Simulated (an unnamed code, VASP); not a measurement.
# Zn11Si16O43 (glassy 59SiO2-41ZnO (mol %)): VASP beside the unnamed code, part 2 of 2

One calculation is typed for both programs; each brings its own data sets. How far apart do they land? Of the first pair: The structure shown is the start of the unnamed-code relaxation below; VASP solves that cell, so the two are compared at the walk's first step.

VASP 6.6.1 and the unnamed code.

So far. Step 3 (VASP: single point, PBEsol, start cell, pair 1): The run ends at a pressure of 3.10 GPa, with forces up to 3.3 eV/Å.

## (6) VASP: single point, PBEsol, relaxed atoms in a fixed cell, pair 2

Level of this step: PBEsol; plane waves and PAW (Si, Zn, O) (VASP).

The same cell, functional, mesh and smearing now go to VASP, with its own data sets.

Contents of INCAR:

```
SYSTEM = Zn11Si16O43
PREC = Accurate
ENCUT = 520
EDIFF = 1E-06
NELM = 120
ISMEAR = -1
SIGMA = 0.025
LREAL = Auto
ALGO = Normal
GGA = PS
NBANDS = 552
LORBIT = 11
LWAVE = .FALSE.
LCHARG = .FALSE.
ISIF = 2
LASPH = .TRUE.
GGA_COMPAT = .FALSE.
EFERMI = MIDGAP
```

Contents of POSCAR:

```
Zn11Si16O43
1.0
   12.2452800000      0.0000000000      0.0000000000
    0.0000000000     12.2452800000      0.0000000000
    0.0000000000      0.0000000000     12.2452800000
Si Zn O
32 22 86
Direct
    0.0886700000      0.0251900000      0.6787600000
    0.7741200000      0.6935100000      0.0357700000
    0.6776000000      0.2767400000      0.7067400000
    0.2189000000      0.0773200000      0.8939900000
    0.3879600000      0.5929200000      0.9454500000
    0.8384500000      0.1235700000      0.9317300000
    0.4370200000      0.4519900000      0.4918700000
    0.0837800000      0.7132200000      0.5063600000
    0.1981600000      0.2965200000      0.0198000000
    0.4400200000      0.9859000000      0.8397000000
    0.6395500000      0.1110900000      0.2705800000
    0.9043100000      0.6360700000      0.8148100000
    0.6902200000      0.7167300000      0.6934100000
    0.9876100000      0.7734700000      0.1257100000
    0.4363300000      0.2050200000      0.7021600000
    0.1983900000      0.9431800000      0.4722300000
    0.3805800000      0.8365300000      0.2038400000
    0.1045400000      0.7757900000      0.7389800000
    0.6771300000      0.9811900000      0.4757100000
    0.6426600000      0.2675600000      0.9658000000
    0.0819300000      0.2764500000      0.4351900000
    0.0362000000      0.4635300000      0.7060300000
    0.6668400000      0.7395400000      0.4279000000
    0.3449700000      0.7705400000      0.7840400000
    0.3905400000      0.0761500000      0.2873700000
    0.6968300000      0.4186300000      0.5122400000
    0.4636700000      0.6178700000      0.3159500000
    0.0228900000      0.9992400000      0.0474500000
    0.0507800000      0.9463500000      0.2868600000
    0.3189200000      0.2261700000      0.4826000000
[... 104 atom lines left out ...]
    0.7341300000      0.3165700000      0.4348600000
    0.0275500000      0.8215000000      0.2447100000
    0.6336900000      0.8685600000      0.4147300000
    0.3894300000      0.9443300000      0.2830000000
    0.0053200000      0.8688900000      0.0353200000
    0.3921500000      0.4824300000      0.6126300000
```

Contents of KPOINTS:

```
Automatic mesh
0
Gamma
1 1 1
0 0 0
```

PAW data sets: Si, Zn and O (PBE family, release 64).

On the command line:

```sh
> export OMP_NUM_THREADS=3
> mpirun -np 1 vasp_gam
```

Log:

```text
[banner, memory and clock lines left out]
running    1 mpi-ranks, on    1 nodes
[...]
Offloading initialized ...    1 GPUs detected
[...]
[... a notice as in an earlier step ...]

 LDA part: xc-table for (Slater+PW92), standard interpolation
 POSCAR, INCAR and KPOINTS ok, starting setup
[...]
entering main loop
       N       E                     dE             d eps       ncg     rms          rms(c)
DAV:   1     0.158941370641E+05    0.15894E+05   -0.43619E+05  1104   0.203E+03
DAV:   2     0.203268375221E+04   -0.13861E+05   -0.13340E+05  1192   0.581E+02
DAV:   3    -0.860247966955E+03   -0.28929E+04   -0.27792E+04  1176   0.261E+02
DAV:   4    -0.111633363846E+04   -0.25609E+03   -0.25334E+03  1280   0.869E+01
[...]
DAV:  21    -0.989603548798E+03    0.16858E-05   -0.17156E-05  1632   0.221E-02    0.761E-03
DAV:  22    -0.989603550393E+03   -0.15953E-05   -0.19385E-05  1160   0.107E-02    0.650E-03
DAV:  23    -0.989603550591E+03   -0.19793E-06   -0.25213E-06   912   0.835E-03
   1 F= -.98960355E+03 E0= -.98960355E+03  d E =0.000000E+00
```

Parts of OUTCAR (step 6):

```text
  Total       -1.4324759     -1.2789267     -4.0744824     -5.8621636    -12.1731519     -1.7755634
  in kB       -1.2499474     -1.1159637     -3.5553051     -5.1151969    -10.6220285     -1.5493181
  external PRESSURE =      -1.9737387 kB  Pullay stress =       0.0000000 kB

 POSITION                                       TOTAL-FORCE (eV/Angst)
 -----------------------------------------------------------------------------------
[...]
2.16717      0.94852      9.39984         0.000086     -0.007715     -0.025785
     11.60412      4.95077      0.88742         0.020916     -0.039062     -0.069172
     11.92090      2.81115      6.09337        -0.056134      0.002453      0.077695
      8.42990      9.65712     12.18969         0.007018      0.060743     -0.021078
     10.52800      9.07926      1.55711        -0.032249     -0.002056      0.017866
      4.79856      8.86987     11.04867         0.013183      0.016980      0.020069
      1.00032      4.98995      5.04591         0.015689     -0.019461     -0.001397
      4.63496      1.99549      7.15835         0.014473     -0.018305      0.020464
      4.46365      8.41985      8.39059         0.037363     -0.013007     -0.079020
     10.67788      2.98846      3.45305         0.007660     -0.021685     -0.006216
      1.80091      4.64047     11.39644        -0.024288      0.083734     -0.055616
      1.48009      0.35891     11.83776        -0.003308      0.002469      0.007228
     11.93266      6.77617      3.53656        -0.044090      0.025991     -0.010094
[...]
-----------------------------------------------------------------------------------
    total drift:                               -0.008260      0.017711      0.041419

  FREE ENERGIE OF THE ION-ELECTRON SYSTEM (eV)
  ---------------------------------------------------
  free  energy   TOTEN  =      -989.6035505910 eV

  energy  without entropy=     -989.6035505910  energy(sigma->0) =     -989.60355059

[... 1 part as in an earlier step ...]

[... 2 further parts left out ...]
[key lines of the parts left out:]
E-fermi :   2.5615
```

The run ends at a pressure of -0.20 GPa, with forces up to 0.12 eV/Å.

## (7) Side by side

Both answers:

```tsv
quantity	unnamed code	VASP	difference
gap on the k mesh (eV)	2.963	2.949	+0.014
```

Forces on 7 of the 140 atoms, those with the largest forces and the largest differences (eV/Å; atoms numbered as in POSCAR):

```tsv
atom	unnamed code x, y, z	VASP x, y, z
O75	-0.002, 0.002, 0.008	-0.056, 0.002, 0.078
O81	0.002, 0.001, 0.000	0.037, -0.013, -0.079
O83	-0.003, -0.001, 0.004	-0.024, 0.084, -0.056
O99	0.005, 0.001, -0.005	0.026, 0.061, 0.062
O103	-0.002, -0.002, -0.001	0.022, 0.023, -0.096
O115	-0.005, 0.003, 0.000	0.071, 0.006, -0.055
O130	-0.001, -0.003, 0.000	-0.087, 0.080, -0.016
```

The forces differ by 29 meV/Å r.m.s., where the r.m.s. force is 0.003 eV/Å in the unnamed code and 0.029 eV/Å in VASP: the atoms lie near their places of rest in the unnamed code, so a percentage would say little (all taken over all components). A gap on the mesh is an upper bound, since the band edges may lie between its points.

## (8) Results

| Quantity | Value |
| --- | --- |
| r.m.s. force difference (single point, PBEsol, start cell, pair 1) | 3.8 % of the r.m.s. force |
| r.m.s. force difference (single point, PBEsol, relaxed atoms in a fixed cell, pair 2) | 29 meV/Å |

The r.m.s. force difference is 29 meV/Å (single point, PBEsol, relaxed atoms in a fixed cell, pair 2), beyond the 12 meV/Å picked in this series as the mark of a large difference. What causes the difference of the single point, PBEsol, start cell, pair 1 pair stays open here. What causes the difference of the single point, PBEsol, relaxed atoms in a fixed cell, pair 2 pair stays open here. Such differences can come from data sets, numerical settings and the points named under the comparisons, not from the functional's error against experiment.

[Lines on the potential files, build, host, timing and source positions are cut from VASP's logs without a mark.]

[Logs are printed without paths, hosts, clocks, repeated set-up lines and the standing remarks that a program may print on its own settings, such as how far it seeks lower states.]

[Hosts, paths, dates, database ids (printed as entryN), source tags and the programs' standing remarks are cut or masked in the printed files.]

[VASP runs that did not converge can be left out without a line of their own.]
